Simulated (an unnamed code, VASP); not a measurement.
# Y2NO2: VASP beside the unnamed code

Wanted: the spread between two codes on one cell, functional and k mesh. The cell is taken from a series of runs on this material, whose earlier steps may have relaxed, scaled, displaced or heated it; both programs get it as it stands.

Calculated with the unnamed code; plane waves, with VASP 6.6.1 beside it; PBEsol.

### Step 1. The structure

The cell holds 5 atoms: 1 N, 2 Y and 2 O. Cell: a = 3.510 Å, b = 3.510 Å, c = 32.600 Å, α = 90.0°, β = 90.0°, γ = 120.0°. Vacuum lies along c.

Structure file:

```xyz
5
Lattice="3.5102 0.0000 0.0000 -1.7551 3.0399 0.0000 0.0000 0.0000 32.6000" Properties=species:S:1:pos:R:3
N     0.0000    0.0000   10.0000
Y     0.0000    2.0266   11.5057
Y     1.7551    1.0133    8.4943
O     1.7551    1.0133   12.2640
O     0.0000    2.0266    7.7360
```

### Step 2. VASP: zone-centre phonons, PBEsol

Second derivatives magnify differences that forces hide, and they need a tight electronic threshold.

Lines of VASP's logs that name or quote its potential files are left out.

INCAR reads:

```
SYSTEM = Y2NO2
PREC = Accurate
ENCUT = 600
EDIFF = 1E-08
NELM = 120
ISMEAR = 1
SIGMA = 0.15
LREAL = .FALSE.
ALGO = Normal
GGA = PS
NBANDS = 25
LASPH = .TRUE.
LORBIT = 11
LWAVE = .FALSE.
LCHARG = .FALSE.
ISIF = 2
IBRION = 8
GGA_COMPAT = .FALSE.
NELMDL = -8
KPAR = 2
```

POSCAR reads:

```
Y2NO2
1.0
    3.5102075745      0.0000000000      0.0000000000
   -1.7551037873      3.0399289321      0.0000000000
    0.0000000000      0.0000000000     32.6000000000
N Y O
1 2 2
Direct
    0.0000000000      0.0000000000      0.3067484663
    0.3333333333      0.6666666667      0.3529344125
    0.6666666667      0.3333333333      0.2605625201
    0.6666666667      0.3333333333      0.3761978429
    0.3333333333      0.6666666667      0.2372990896
```

KPOINTS reads:

```
Automatic mesh
0
Gamma
12 12 1
0 0 0
```

Potentials, in the order of the species: N, Y_sv and O (PBE family, release 64).

The run is started by

```sh
$ mpirun -np 2 vasp_std
```

Numbers of over 12 decimals in the logs are rounded to 6 here.

The log of the run:

```text
[banner, memory and clock lines left out]
running    2 mpi-ranks, on    1 nodes
 distrk:  each k-point on    1 cores,    2 groups
 distr:  one band on    1 cores,    1 groups

 POSCAR found type information on POSCAR N Y O
 POSCAR found :  3 types and       5 ions
|                                                                             |
|               ----> ADVICE to this user running VASP <----                  |
|                                                                             |
|     You enforced a specific xc type in the INCAR file but a different       |
|     [... a line on the potential file left out ...]
|     I HOPE YOU KNOW WHAT YOU ARE DOING!                                     |
|                                                                             |

 LDA part: xc-table for (Slater+PW92), standard interpolation
 POSCAR, INCAR and KPOINTS ok, starting setup
 FFT: planning ... GRIDC
 FFT: planning ... GRID_SOFT
 FFT: planning ... GRID
 WAVECAR not read
 entering main loop
       N       E                     dE             d eps       ncg     rms          rms(c)
DAV:   1     0.332805859148E+03    0.33281E+03   -0.18751E+04  1166   0.135E+03
DAV:   2     0.152084739462E+01   -0.33129E+03   -0.32499E+03  1335   0.317E+02
DAV:   3    -0.487955512560E+02   -0.50316E+02   -0.49919E+02  1338   0.109E+02
DAV:   4    -0.514214843773E+02   -0.26259E+01   -0.26137E+01  1601   0.252E+01
DAV:   5    -0.514902692515E+02   -0.68785E-01   -0.68772E-01  1434   0.374E+00
DAV:   6    -0.514927117443E+02   -0.24425E-02   -0.24424E-02  1548   0.666E-01
DAV:   7    -0.514927561868E+02   -0.44443E-04   -0.44442E-04  1404   0.893E-02
DAV:   8    -0.514927573431E+02   -0.11563E-05   -0.11559E-05  1564   0.139E-02    0.519E+01
DAV:   9    -0.449490037400E+02    0.65438E+01   -0.40227E+01  1038   0.379E+01    0.490E+01
DAV:  10    -0.447683073111E+02    0.18070E+00   -0.71266E+00  1506   0.168E+01    0.305E+01
DAV:  11    -0.457765903486E+02   -0.10083E+01   -0.95744E+00  1178   0.150E+01    0.823E+00
DAV:  12    -0.445165819921E+02    0.12600E+01   -0.59476E+00  1257   0.133E+01    0.152E+00
DAV:  13    -0.445342577396E+02   -0.17676E-01   -0.47043E-01  1352   0.362E+00    0.130E+00
DAV:  14    -0.445237864270E+02    0.10471E-01   -0.41589E-02  1315   0.102E+00    0.594E-01
[...]
DAV:  27    -0.445210406642E+02   -0.61839E-05   -0.22248E-07   984   0.146E-03    0.175E-04
DAV:  28    -0.445210433303E+02   -0.26661E-05   -0.66859E-08  1010   0.700E-04    0.310E-04
DAV:  29    -0.445210447714E+02   -0.14411E-05   -0.97620E-09   971   0.494E-04    0.176E-04
DAV:  30    -0.445210451026E+02   -0.33117E-06   -0.11097E-10   923   0.210E-04    0.134E-04
DAV:  31    -0.445210453658E+02   -0.26325E-06   -0.22915E-10   722   0.174E-04    0.502E-05
DAV:  32    -0.445210454256E+02   -0.59769E-07    0.76890E-10   809   0.963E-05    0.445E-05
DAV:  33    -0.445210454497E+02   -0.24086E-07    0.91306E-10   858   0.626E-05    0.237E-05
DAV:  34    -0.445210454540E+02   -0.43128E-08    0.10618E-09   696   0.384E-05
   1 F= -.44521045E+02 E0= -.44523390E+02  d E =0.703288E-02
 Linear response reoptimize wavefunctions to high precision
DAV:   1    -0.445210454572E+02   -0.32423E-08    0.10951E-09   755   0.244E-05
DAV:   2    -0.445210454573E+02   -0.14552E-10    0.11179E-09   735   0.963E-06
DAV:   3    -0.445210454572E+02    0.65484E-10    0.11100E-09   643   0.509E-06
 Linear response DOF=           6
 Linear response progress:
  Degree of freedom:   1/  6
       N       E                     dE             d eps       ncg     rms          rms(c)
RMM:   1    -0.237383336801E+00   -0.23738E+00   -0.19654E-02  4693   0.190E+00
RMM:   2    -0.225822868999E+00    0.11560E-01   -0.19778E-02  4067   0.467E-01    0.319E-01
[...]
RMM:  21    -0.258966303613E+00   -0.18794E-06   -0.26051E-07  8810   0.118E-04    0.768E-05
RMM:  22    -0.258966332484E+00   -0.28871E-07   -0.18768E-07  9448   0.988E-05    0.796E-05
RMM:  23    -0.258966277074E+00    0.55410E-07   -0.13778E-07  8741   0.869E-05    0.910E-05
 first order change of Fermi-energy   0.56047E-04
 force on displaced ion       2 direction 1 : -10.463   0.006  -0.000
 Linear response progress:
  Degree of freedom:   4/  6
       N       E                     dE             d eps       ncg     rms          rms(c)
RMM:   1    -0.400807668964E+00   -0.40081E+00    0.20618E+00  1249   0.865E+00
RMM:   2    -0.391620224592E+00    0.91874E-02   -0.10696E-01  1668   0.154E+00    0.325E-01
RMM:   3    -0.393896710242E+00   -0.22765E-02   -0.17541E-02  1778   0.590E-01    0.249E-01
RMM:   4    -0.394157816992E+00   -0.26111E-03   -0.31668E-03  2078   0.246E-01    0.177E-01
RMM:   5    -0.394396253698E+00   -0.23844E-03   -0.10380E-03  2160   0.119E-01    0.359E-02
RMM:   6    -0.394292807832E+00    0.10345E-03   -0.30680E-04  2297   0.546E-02    0.174E-02
RMM:   7    -0.394239276873E+00    0.53531E-04   -0.48649E-05  2424   0.258E-02    0.860E-03
RMM:   8    -0.394227152857E+00    0.12124E-04   -0.14591E-05  2403   0.135E-02    0.603E-03
RMM:   9    -0.394212833005E+00    0.14320E-04    0.49519E-06  2272   0.903E-03    0.235E-03
RMM:  10    -0.394206973567E+00    0.58594E-05   -0.74047E-06  2335   0.570E-03    0.110E-03
RMM:  11    -0.394213134127E+00   -0.61606E-05   -0.74883E-06  2347   0.365E-03    0.854E-04
RMM:  12    -0.394220860189E+00   -0.77261E-05   -0.18045E-05  2216   0.327E-03    0.565E-04
RMM:  13    -0.394229048454E+00   -0.81883E-05   -0.19172E-05  2329   0.275E-03    0.495E-04
RMM:  14    -0.394229865610E+00   -0.81716E-06   -0.11486E-05  2396   0.150E-03    0.170E-04
[...]
RMM:  41    -0.394233451047E+00    0.11812E-08   -0.12402E-07   949   0.396E-05    0.817E-07
RMM:  42    -0.394233451550E+00   -0.50288E-09   -0.13660E-07   928   0.396E-05    0.331E-07
RMM:  43    -0.394233452538E+00   -0.98772E-09   -0.11288E-07   924   0.395E-05    0.716E-07
RMM:  44    -0.394233453561E+00   -0.10235E-08   -0.15469E-07   907   0.395E-05    0.174E-07
RMM:  45    -0.394233453658E+00   -0.96231E-10   -0.11843E-07   890   0.395E-05    0.692E-07
RMM:  46    -0.394233453844E+00   -0.18633E-09   -0.16269E-07   872   0.395E-05    0.139E-07
RMM:  47    -0.394233453751E+00    0.92496E-10   -0.11924E-07   871   0.395E-05    0.636E-07
RMM:  48    -0.394233453737E+00    0.14706E-10   -0.15998E-07   849   0.394E-05    0.914E-08
 first order change of Fermi-energy   0.28151E+01
 force on displaced ion       2 direction 3 :   0.000   0.000 -10.739
 Linear response progress:
  Degree of freedom:   5/  6
       N       E                     dE             d eps       ncg     rms          rms(c)
RMM:   1    -0.382322453770E+00   -0.38232E+00    0.10480E-01  8445   0.332E+00
RMM:   2    -0.359743457525E+00    0.22579E-01   -0.24150E-02  7085   0.714E-01    0.864E-01
RMM:   3    -0.361508064758E+00   -0.17646E-02   -0.47635E-03  7710   0.264E-01    0.507E-01
RMM:   4    -0.363516909800E+00   -0.20088E-02   -0.10929E-03  7217   0.180E-01    0.261E-02
RMM:   5    -0.363401647468E+00    0.11526E-03   -0.40503E-04  8555   0.651E-02    0.196E-02
RMM:   6    -0.363390673746E+00    0.10974E-04   -0.48709E-05  8906   0.235E-02    0.191E-02
RMM:   7    -0.363370829254E+00    0.19844E-04   -0.50930E-05  8997   0.992E-03    0.123E-02
RMM:   8    -0.363331236790E+00    0.39592E-04   -0.27300E-05  7776   0.962E-03    0.796E-03
RMM:   9    -0.363333305367E+00   -0.20686E-05   -0.26863E-05  9214   0.379E-03    0.466E-03
RMM:  10    -0.363341993339E+00   -0.86880E-05   -0.12509E-05  8529   0.225E-03    0.136E-03
RMM:  11    -0.363347975359E+00   -0.59820E-05    0.18557E-06  8869   0.130E-03    0.324E-04
RMM:  12    -0.363348367834E+00   -0.39248E-06    0.23484E-06  9561   0.589E-04    0.353E-04
RMM:  13    -0.363348198477E+00    0.16936E-06   -0.52916E-07  9158   0.284E-04    0.748E-05
RMM:  14    -0.363348211926E+00   -0.13450E-07   -0.76189E-07  9705   0.144E-04    0.539E-05
RMM:  15    -0.363348168183E+00    0.43743E-07   -0.35383E-07  9329   0.802E-05    0.239E-05
RMM:  16    -0.363348204030E+00   -0.35847E-07   -0.22311E-07  9407   0.574E-05    0.103E-05
RMM:  17    -0.363348197725E+00    0.63051E-08   -0.88705E-08  9561   0.437E-05    0.367E-06
 first order change of Fermi-energy  -0.12369E-03
 force on displaced ion       4 direction 1 :  -9.472   0.001  -0.000
 Linear response progress:
  Degree of freedom:   6/  6
       N       E                     dE             d eps       ncg     rms          rms(c)
RMM:   1    -0.405031220014E+00   -0.40503E+00    0.98523E-02  2024   0.310E+00
RMM:   2    -0.385775650501E+00    0.19256E-01   -0.22557E-02  1658   0.695E-01    0.501E-01
RMM:   3    -0.386911340453E+00   -0.11357E-02   -0.42343E-03  1898   0.246E-01    0.357E-01
RMM:   4    -0.388121713322E+00   -0.12104E-02   -0.16126E-03  1843   0.179E-01    0.103E-01
RMM:   5    -0.387981394590E+00    0.14032E-03   -0.68573E-04  1893   0.116E-01    0.338E-02
RMM:   6    -0.387838758135E+00    0.14264E-03   -0.81956E-05  2018   0.375E-02    0.193E-02
RMM:   7    -0.387717405044E+00    0.12135E-03   -0.21867E-05  2056   0.181E-02    0.797E-03
RMM:   8    -0.387677213636E+00    0.40191E-04   -0.55451E-06  2061   0.886E-03    0.378E-03
RMM:   9    -0.387663516397E+00    0.13697E-04    0.30423E-06  2206   0.437E-03    0.175E-03
RMM:  10    -0.387658754119E+00    0.47623E-05    0.36464E-06  2170   0.228E-03    0.113E-03
RMM:  11    -0.387640378917E+00    0.18375E-04    0.16923E-06  1980   0.357E-03    0.821E-04
RMM:  12    -0.387638328489E+00    0.20504E-05    0.19693E-06  2217   0.107E-03    0.666E-04
RMM:  13    -0.387628667097E+00    0.96614E-05   -0.78969E-07  2161   0.200E-03    0.611E-04
RMM:  14    -0.387626751664E+00    0.19154E-05    0.19996E-06  2196   0.535E-04    0.214E-04
[...]
RMM:  22    -0.387626768321E+00    0.18787E-07    0.18405E-07  2007   0.759E-05    0.606E-06
RMM:  23    -0.387626773248E+00   -0.49270E-08    0.11646E-07  1957   0.584E-05    0.298E-06
RMM:  24    -0.387626770997E+00    0.22514E-08    0.14724E-07  2045   0.489E-05    0.280E-06
RMM:  25    -0.387626772258E+00   -0.12616E-08    0.10625E-07  2101   0.413E-05    0.173E-06
RMM:  26    -0.387626775682E+00   -0.34235E-08    0.11085E-07  1925   0.425E-05    0.117E-06
RMM:  27    -0.387626777086E+00   -0.14044E-08    0.11101E-07  1956   0.372E-05    0.496E-07
RMM:  28    -0.387626776940E+00    0.14658E-09    0.10048E-07  1817   0.368E-05    0.366E-07
RMM:  29    -0.387626776526E+00    0.41307E-09    0.97616E-08  1646   0.358E-05    0.263E-07
 first order change of Fermi-energy  -0.24745E+01
 force on displaced ion       4 direction 3 :  -0.000   0.000  -8.125
 Linear response finished
```

[end of part 1 of 3]

[Lines on the potential files, build, host, timing and source positions are cut from VASP's logs without a mark.]

[Logs are printed without paths, hosts, clocks, repeated set-up lines and the standing remarks that a program may print on its own settings, such as how far it seeks lower states.]

[Hosts, paths, dates, database ids (printed as entryN), source tags and the programs' standing remarks are cut or masked in the printed files.]

[VASP runs that did not converge can be left out without a line of their own.]
